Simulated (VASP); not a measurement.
# ScPt (Pm-3m) in VASP: notebook

The runs below take ScPt through single point, with PBEsol.

Program: VASP 6.6.1. These are calculated values, not measurements. Logs are shortened: lines on timing, memory, paths and dates and some standing lists are left out, and cuts for length are marked.

## Step 1: The cell of the first run

The structure is cubic, space group Pm-3m (No. 221). Conventional cell: a = 3.302 Å, b = 3.302 Å, c = 3.302 Å, α = 90.00°, β = 90.00°, γ = 90.00°. Sc (site symmetry m-3m) has 8 Pt at 2.86 Å and 6 Sc at 3.30 Å within 3.8 Å. Pt (site symmetry m-3m) has 8 Sc at 2.86 Å and 6 Pt at 3.30 Å within 3.8 Å.

## Step 2: Single point, PBEsol

Contents of INCAR:

```
PREC     = Accurate       # precision mode
ENCUT    = 500            # plane-wave cutoff, eV
EDIFF    = 1E-6           # SCF threshold, eV
ISMEAR   = 0              # smearing method
SIGMA    = 0.05           # smearing width, eV
LREAL    = False          # projectors in reciprocal space
LASPH    = True           # aspherical terms in the spheres
NELM     = 120            # most SCF steps
ALGO     = Normal         # electronic algorithm
ISIF     = 2              # what is computed and relaxed
LWAVE    = False          # write WAVECAR
LCHARG   = False          # write CHGCAR
GGA      = PS             # functional
NBANDS   = 18             # bands
GGA_COMPAT= False
```

Contents of KPOINTS:

```
Automatic mesh
0
Gamma
  10 10 10
```

Contents of POSCAR:

```
ScPt
1.0
    3.3020758388      0.0000000000      0.0000000000
    0.0000000000      3.3020758388      0.0000000000
    0.0000000000      0.0000000000      3.3020758388
Sc Pt
1 1
Direct
    0.0000000000      0.0000000000      0.0000000000
    0.5000000000      0.5000000000      0.5000000000
```

Potentials or basis: VASP PAW PBE potentials, release 64 (Sc_sv, Pt).

On the command line:

```sh
$ cat potpaw_PBE.64/Sc_sv/POTCAR potpaw_PBE.64/Pt/POTCAR > POTCAR
$ mpirun -np 1 vasp_std > vasp.out
```

OUTCAR:

```text
PREC = Accurate
   ENCUT = 500
   EDIFF = 1E-6
   ISMEAR = 0
   LREAL = False
   LASPH = True
   NELM = 120
   ISIF = 2
   GGA = PS

 ion  position               nearest neighbor table
   1  0.000  0.000  0.000-   2 2.86   2 2.86   2 2.86   2 2.86   2 2.86   2 2.86   2 2.86   2 2.86

   2  0.500  0.500  0.500-   1 2.86   1 2.86   1 2.86   1 2.86   1 2.86   1 2.86   1 2.86   1 2.86

  LATTYP: Found a simple cubic cell.
 ALAT       =     3.3020758388

  Lattice vectors:

 A1 = (   3.3020758388,   0.0000000000,   0.0000000000)
 A2 = (   0.0000000000,   3.3020758388,   0.0000000000)
 A3 = (   0.0000000000,   0.0000000000,   3.3020758388)

Analysis of symmetry for initial positions (statically):
=====================================================================
 Subroutine PRICEL returns:
 Original cell was already a primitive cell.

 Routine SETGRP: Setting up the symmetry group for a
 simple cubic supercell.

 Subroutine GETGRP returns: Found 48 space group operations
 (whereof 48 operations were pure point group operations)
 out of a pool of 48 trial point group operations.

The static configuration has the point symmetry O_h .

Analysis of symmetry for dynamics (positions and initial velocities):
=====================================================================
 Subroutine PRICEL returns:
 Original cell was already a primitive cell.

 Routine SETGRP: Setting up the symmetry group for a
 simple cubic supercell.

 Subroutine GETGRP returns: Found 48 space group operations
 (whereof 48 operations were pure point group operations)
 out of a pool of 48 trial point group operations.

The dynamic configuration has the point symmetry O_h .

 Subroutine INISYM returns: Found 48 space group operations
 (whereof 48 operations are pure point group operations),
 and found     1 'primitive' translations

----------------------------------------------------------------------------------------

                                     Primitive cell

  volume of cell :      36.0049

  direct lattice vectors                    reciprocal lattice vectors
     3.302075839  0.000000000  0.000000000     0.302839804  0.000000000  0.000000000
     0.000000000  3.302075839  0.000000000     0.000000000  0.302839804  0.000000000
     0.000000000  0.000000000  3.302075839     0.000000000  0.000000000  0.302839804

  length of vectors
     3.302075839  3.302075839  3.302075839     0.302839804  0.302839804  0.302839804

  position of ions in fractional coordinates (direct lattice)
     0.000000000  0.000000000  0.000000000
     0.500000000  0.500000000  0.500000000

  ion indices of the primitive-cell ions
   primitive index   ion index
                 1           1
                 2           2

----------------------------------------------------------------------------------------

 KPOINTS: Automatic mesh

Automatic generation of k-mesh.
 Grid dimensions read from file:
 generate k-points for:   10   10   10

 Generating k-lattice:

  Cartesian coordinates                     Fractional coordinates (reciprocal lattice)
     0.030283980  0.000000000  0.000000000     0.100000000  0.000000000  0.000000000
     0.000000000  0.030283980  0.000000000     0.000000000  0.100000000  0.000000000
     0.000000000  0.000000000  0.030283980     0.000000000  0.000000000  0.100000000

  Length of vectors
     0.030283980  0.030283980  0.030283980

  Shift w.r.t. Gamma in fractional coordinates (k-lattice)
     0.000000000  0.000000000  0.000000000

 Subroutine IBZKPT returns following result:
 ===========================================

 Found     56 irreducible k-points:

 Following reciprocal coordinates:
            Coordinates               Weight
  0.000000  0.000000  0.000000      1.000000
  0.100000  0.000000  0.000000      6.000000
  0.200000  0.000000  0.000000      6.000000
  0.300000  0.000000  0.000000      6.000000
  0.400000  0.000000  0.000000      6.000000
  0.500000  0.000000  0.000000      3.000000
[... 16 lines left out ...]
  0.200000  0.100000  0.100000     24.000000
  0.300000  0.100000  0.100000     24.000000
 [... further k-points ...]
   k-points           NKPTS =     56   k-points in BZ     NKDIM =     56   number of bands    NBANDS=     18
   number of dos      NEDOS =    301   number of ions     NIONS =      2
   total plane-waves  NPLWV =  13824
   dimension x,y,z NGX =    24 NGY =   24 NGZ =   24
   dimension x,y,z NGXF=    48 NGYF=   48 NGZF=   48
   ions per type =               1   1
   NGX,Y,Z   is equivalent  to a cutoff of  12.08, 12.08, 12.08 a.u.
   NGXF,Y,Z  is equivalent  to a cutoff of  24.17, 24.17, 24.17 a.u.
 SYSTEM =  unknown system
   PREC   = accura    normal or accurate (medium, high low for compatibility)
   ISTART =      0    job   : 0-new  1-cont  2-samecut
   ICHARG =      2    charge: 1-file 2-atom 10-const
   ISPIN  =      1    spin polarized calculation?
   LNONCOLLINEAR =      F non collinear calculations
   LSORBIT =      F    spin-orbit coupling
   LASPH  =      T    aspherical Exc in radial PAW
   ENCUT  =  500.0 eV  36.75 Ry    6.06 a.u.   6.02  6.02  6.02*2*pi/ulx,y,z
   NELM   =    120;   NELMIN=  2; NELMDL= -5     # of ELM steps
   EDIFF  = 0.1E-05   stopping-criterion for ELM
   LREAL  =      F    real-space projection
   EDIFFG = 0.1E-04   stopping-criterion for IOM
   NSW    =      0    number of steps for IOM
   IBRION =     -1    ionic relax: 0-MD 1-quasi-New 2-CG
   NFREE  =      0    steps in history (QN), initial steepest desc. (CG)
   ISIF   =      2    stress and relaxation
   ISYM   =      2    0-nonsym 1-usesym 2-fastsym
   POTIM  = 0.5000    time-step for ionic-motion
   TEBEG  =    0.0;   TEEND  =   0.0 temperature during run
   PSTRESS=    0.0 pullay stress
   NELECT =      21.0000    total number of electrons
   NUPDOWN=      -1.0000    fix difference up-down
   EMIN   =  10.00;   EMAX   =-10.00  energy-range for DOS
   EFERMI =   0.00;   METHOD = LEGACY
   ISMEAR =     0;   SIGMA  =   0.05  broadening in eV -4-tet -1-fermi 0-gaus
   EFERMI_NEDOS =   21; number of points for ismear=-14 and -15
   IALGO  =     38    algorithm
   IMIX   =      4    mixing-type and parameters
     AMIX     =   0.40;   BMIX     =  1.00
     AMIX_MAG =   1.60;   BMIX_MAG =  1.00
  volume/ion in A,a.u.               =      18.00       121.49
  Fermi-wavevector in a.u.,A,eV,Ry     =   1.367816  2.584797 25.455405  1.870920
  Thomas-Fermi vector in A             =   2.493835
   LORBIT       =      0    0 simple, 1 ext, 2 COOP (PROOUT), +10 PAW based schemes
   GGA     = PS    functional components
   LHFCALC =     F    Hartree Fock is set to
   AEXX    =    0.0000 exact exchange contribution
   IVDW    =     0    specifies the selected vdW correction
   LEPSILON=     F    determine dielectric tensor
   LRPA    =     F    only Hartree local field effects (RPA)
 non-spin polarized calculation
 Gauss-broadening in eV      SIGMA  =   0.05
  energy-cutoff  :      500.00
  volume of cell :       36.00
 maximum number of plane-waves:       934
   NGX = 13   NGY = 13   NGZ = 13

 number of electron      20.9999995 magnetization

 Free energy of the ion-electron system (eV)
  ---------------------------------------------------
  ext. energy  EPLUGINS =         0.00000000
  ---------------------------------------------------
  free energy    TOTEN  =       -15.93634795 eV

  energy without entropy =      -15.93414182  energy(sigma->0) =      -15.93524488

 E-fermi :   7.5837     XC(G=0): -11.9605

 val. band max:        7.5666058186   @ k =   0.5000   0.5000   0.1000
 cond. band min:       7.5995160187   @ k =   0.4000   0.2000   0.2000
 fundamental gap:      0.0329102001
 Fermi energy:         7.5837464642

 k-point     1 :       0.0000    0.0000    0.0000
  band No.  band energies     occupation
      1     -42.1357      2.00000
      2     -20.7539      2.00000
      3     -20.7539      2.00000
      4     -20.7539      2.00000
      5      -0.4228      2.00000
      6       2.5211      2.00000
[... 10 lines left out ...]
     17      14.6698      0.00000
     18      14.6698      0.00000

 k-point     2 :       0.1000    0.0000    0.0000
  band No.  band energies     occupation
      1     -42.1338      2.00000
      2     -20.7752      2.00000
      3     -20.7528      2.00000
      4     -20.7528      2.00000
      5      -0.2449      2.00000
      6       2.5846      2.00000
[... 10 lines left out ...]
     17      15.2415      0.00000
     18      15.2415      0.00000

 k-point     3 :       0.2000    0.0000    0.0000
  band No.  band energies     occupation
      1     -42.1288      2.00000
      2     -20.8303      2.00000
      3     -20.7500      2.00000
      4     -20.7500      2.00000
      5       0.2625      2.00000
      6       2.7622      2.00000
[... 10 lines left out ...]
     17      16.5683      0.00000
     18      16.5683      0.00000

 k-point     4 :       0.3000    0.0000    0.0000
  band No.  band energies     occupation
      1     -42.1226      2.00000
      2     -20.8977      2.00000
      3     -20.7464      2.00000
      4     -20.7464      2.00000
      5       1.0029      2.00000
      6       3.0102      2.00000
[... 10 lines left out ...]
     17      18.2334      0.00000
     18      18.2334      0.00000

 k-point     5 :       0.4000    0.0000    0.0000
  band No.  band energies     occupation
      1     -42.1176      2.00000
      2     -20.9516      2.00000
      3     -20.7435      2.00000
      4     -20.7435      2.00000
      5       1.7407      2.00000
      6       3.2432      2.00000
[... 10 lines left out ...]
     17      20.0000      0.00000
     18      20.0000      0.00000

 k-point     6 :       0.5000    0.0000    0.0000
  band No.  band energies     occupation
      1     -42.1157      2.00000
      2     -20.9721      2.00000
      3     -20.7424      2.00000
      4     -20.7424      2.00000
      5       2.0663      2.00000
      6       3.3427      2.00000
[... 10 lines left out ...]
     17      20.8774      0.00000
     18      21.1680      0.00000

 k-point     7 :       0.1000    0.1000    0.0000
  band No.  band energies     occupation
      1     -42.1319      2.00000
      2     -20.7764      2.00000
      3     -20.7711      2.00000
      4     -20.7516      2.00000
      5      -0.0714      2.00000
      6       2.6652      2.00000
[... 10 lines left out ...]
     17      14.5858      0.00000
     18      15.6868      0.00000

 k-point     8 :       0.2000    0.1000    0.0000
  band No.  band energies     occupation
      1     -42.1270      2.00000
      2     -20.8285      2.00000
      3     -20.7698      2.00000
      4     -20.7485      2.00000
      5       0.4214      2.00000
      6       2.8384      2.00000
[... 10 lines left out ...]
     17      15.6937      0.00000
     18      16.8288      0.00000
[... 229 lines left out ...]
     17      14.3658      0.00000
     18      17.0504      0.00000

 k-point    20 :       0.5000    0.4000    0.0000
  band No.  band energies     occupation
      1     -42.1007      2.00000
      2     -20.9340      2.00000
      3     -20.9123      2.00000
      4     -20.7221      2.00000
      5       2.2219      2.00000
      6       2.4964      2.00000
[... 10 lines left out ...]
     17      14.2927      0.00000
     18      16.6061      0.00000

 k-point    21 :       0.5000    0.5000    0.0000
  band No.  band energies     occupation
      1     -42.0991      2.00000
      2     -20.9299      2.00000
      3     -20.9299      2.00000
      4     -20.7199      2.00000
      5       2.1907      2.00000
      6       2.4002      2.00000
[... 10 lines left out ...]
     17      13.9646      0.00000
     18      16.2739      0.00000

 k-point    22 :       0.1000    0.1000    0.1000
  band No.  band energies     occupation
      1     -42.1301      2.00000
      2     -20.7770      2.00000
      3     -20.7700      2.00000
      4     -20.7700      2.00000
      5       0.0990      2.00000
      6       2.7753      2.00000
[... 10 lines left out ...]
     17      14.8890      0.00000
     18      14.9052      0.00000

 k-point    23 :       0.2000    0.1000    0.1000
  band No.  band energies     occupation
      1     -42.1252      2.00000
      2     -20.8266      2.00000
      3     -20.7695      2.00000
      4     -20.7671      2.00000
      5       0.5812      2.00000
      6       2.9311      2.00000
[... 10 lines left out ...]
     17      15.7438      0.00000
     18      16.1295      0.00000

 k-point    24 :       0.3000    0.1000    0.1000
  band No.  band energies     occupation
      1     -42.1193      2.00000
      2     -20.8920      2.00000
      3     -20.7640      2.00000
      4     -20.7635      2.00000
      5       1.2731      2.00000
      6       3.1476      2.00000
[... 10 lines left out ...]
     17      16.8585      0.00000
     18      17.6207      0.00000

 [... further k-points ...]
[... 5 lines left out ...]
  --------------------------------------------------------------------------------------
  -------------------------------------------------------------------------------------
  Total       -1.1396018     -1.1396018     -1.1396018      0.0000000      0.0000000     -0.0000000
  in kB      -50.7110473    -50.7110473    -50.7110473      0.0000000      0.0000000     -0.0000000
  external PRESSURE =     -50.7110473 kB  Pullay stress =       0.0000000 kB

 VOLUME and BASIS-vectors are now :
 -----------------------------------------------------------------------------
  energy-cutoff  :      500.00
  volume of cell :       36.00
      direct lattice vectors                 reciprocal lattice vectors
     3.302075839  0.000000000  0.000000000     0.302839804  0.000000000  0.000000000
     0.000000000  3.302075839  0.000000000     0.000000000  0.302839804  0.000000000
     0.000000000  0.000000000  3.302075839     0.000000000  0.000000000  0.302839804

 POSITION                                       TOTAL-FORCE (eV/Angst)
 -----------------------------------------------------------------------------------
      0.00000      0.00000      0.00000         0.000000      0.000000      0.000000
      1.65104      1.65104      1.65104         0.000000      0.000000      0.000000
 -----------------------------------------------------------------------------------
    total drift:                                0.000000      0.000000     -0.000000

  FREE ENERGIE OF THE ION-ELECTRON SYSTEM (eV)
  ---------------------------------------------------
  free  energy   TOTEN  =       -15.9363479464 eV

  energy  without entropy=      -15.9341418170  energy(sigma->0) =      -15.93524488
```

It took 23 s on 1 thread of Intel Xeon 8481C, shared host; peak memory 0.16 GiB.

Results:

```
Free energy            : -15.9363 eV
Pressure               : -5.1 GPa
Band gap on the k mesh : zero (an odd number of electrons rules out a gap without spin polarisation)
```

Caveat: the cell stands under tension; the PAW data sets were made with another functional, which shifts forces and pressure a little; spin-orbit coupling is left out, which moves the levels of the heavy elements.

[end of part 1 of 2]

The gap in the log of VASP goes by the Fermi energy; the results here count the filled bands.